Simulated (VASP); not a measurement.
Energy against volume of HgSe (zinc blende). Method: revPBE GGA, VASP's PBE PAW potentials (set 64) (plane waves; VASP 6.6.1). Numerical set-up: 520 eV cut-off, 10×10×10 Γ-centred mesh, first-order Methfessel-Paxton smearing of 0.10 eV, potentials Hg Se.

```tsv
V (Å³/atom)	E (eV/atom)
29.889	-1.72103
30.843	-1.73302
31.797	-1.73689
32.751	-1.73401
```

Fit these four points and predict the energy of the run at 33.705 Å³/atom.

A cubic in V^(−2/3), the third-order Birch-Murnaghan form, passes through the four points with V0 = 31.84 Å³/atom and B0 = 37 GPa, and gives -1.7255 eV/atom there. The run gave -1.7255 eV/atom, -0.0 meV/atom from the fit; all five points give B0 = 37 GPa.

The compound is HgSe in the zinc blende structure. It was relaxed first, which changed the volume by +13 %.
